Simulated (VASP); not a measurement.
Output of a VASP run:

File OSZICAR:
```
       N       E                     dE             d eps       ncg     rms          rms(c)
DAV:   1     0.132576538338E+03    0.13258E+03   -0.10144E+04   818   0.183E+03
DAV:   2     0.201857515698E+01   -0.13056E+03   -0.12832E+03   878   0.404E+02
DAV:   3    -0.940355667845E+01   -0.11422E+02   -0.11200E+02  1058   0.104E+02
DAV:   4    -0.967763077270E+01   -0.27407E+00   -0.27399E+00   890   0.179E+01
DAV:   5    -0.968799954138E+01   -0.10369E-01   -0.10368E-01  1226   0.334E+00    0.732E+00
DAV:   6    -0.947602652837E+01    0.21197E+00   -0.57329E-01  1156   0.604E+00    0.475E+00
DAV:   7    -0.947163132284E+01    0.43952E-02   -0.80061E-02   920   0.170E+00    0.181E+00
DAV:   8    -0.947071572109E+01    0.91560E-03   -0.79103E-03   986   0.902E-01    0.186E-01
DAV:   9    -0.947070570976E+01    0.10011E-04   -0.74714E-04  1130   0.246E-01    0.907E-02
DAV:  10    -0.947072566113E+01   -0.19951E-04   -0.70372E-05   866   0.616E-02    0.239E-02
DAV:  11    -0.947072763514E+01   -0.19740E-05   -0.93085E-06  1038   0.341E-02    0.123E-02
DAV:  12    -0.947072766271E+01   -0.27566E-07   -0.50800E-07   532   0.110E-02
   1 F= -.80957712E+01 E0= -.80957712E+01  d E =-.809577E+01
```

OUTCAR:
```
------------------------ aborting loop because EDIFF is reached ----------------------------------------
  FORCE on cell =-STRESS in cart. coord.  units (eV):
  Direction    XX          YY          ZZ          XY          YZ          ZX
  --------------------------------------------------------------------------------------
  Total        1.3658456      1.3658456      1.3658456      0.0000000      0.0000000      0.0000000
  in kB       49.6686852     49.6686852     49.6686852      0.0000000      0.0000000      0.0000000
  external PRESSURE =      -0.3313148 kB  Pullay stress =      50.0000000 kB
  volume of cell :       44.06
      direct lattice vectors                 reciprocal lattice vectors
     0.000000000  2.803280172  2.803280172    -0.178362479  0.178362479  0.178362479
     2.803280172  0.000000000  2.803280172     0.178362479 -0.178362479  0.178362479
     2.803280172  2.803280172  0.000000000     0.178362479  0.178362479 -0.178362479
  FREE ENERGIE OF THE ION-ELECTRON SYSTEM (eV)
  ---------------------------------------------------
  free  energy   TOTEN  =        -9.4707276627 eV

  energy  without entropy=       -9.4707276627  energy(sigma->0) =       -9.47072766
  enthalpy is  TOTEN    =        -8.0957712426 eV   P V=        1.3749564201

 reached required accuracy - stopping structural energy minimisation
```
(Selected blocks of OUTCAR.)

### POSCAR
```
SnS
1
    0.0000000000     2.8032801720     2.8032801720
    2.8032801720    -0.0000000000     2.8032801720
    2.8032801720     2.8032801720    -0.0000000000
Sn S
1 1
Direct
  0.0000000000   0.0000000000   0.0000000000
  0.5000000000   0.5000000000   0.5000000000
```

Q: Reconstruct the remaining input files.

A: Several could match; the one computed here: the input of the run itself, PBEsol GGA, plane waves, VASP's PBE PAW potentials (set 64).

**KPOINTS**
```
Automatic mesh
0
Gamma
8 8 8
0 0 0
```

**INCAR**
```
# general
SYSTEM  = SnS
PREC    = Accurate
ENCUT   = 500
LREAL   = .False.
LASPH   = .True.

# electronic loop
EDIFF   = 1E-6
NELM    = 100
ALGO    = Normal
LMAXMIX = 4

# smearing
ISMEAR  = 0
SIGMA   = 0.05

# functional
GGA     = PS

# ions
IBRION  = 2
NSW     = 40
ISIF    = 3
EDIFFG  = -0.02
PSTRESS = 50

# output
LWAVE   = .False.
LCHARG  = .False.
```

POTCAR, in this order: Sn_d S (PBE.64 set). Program: vasp_std.

The structure was generated: SnS was put into the rock salt type (Fm-3m), which need not be its known phase. It was relaxed first under an external pressure of 5 GPa.
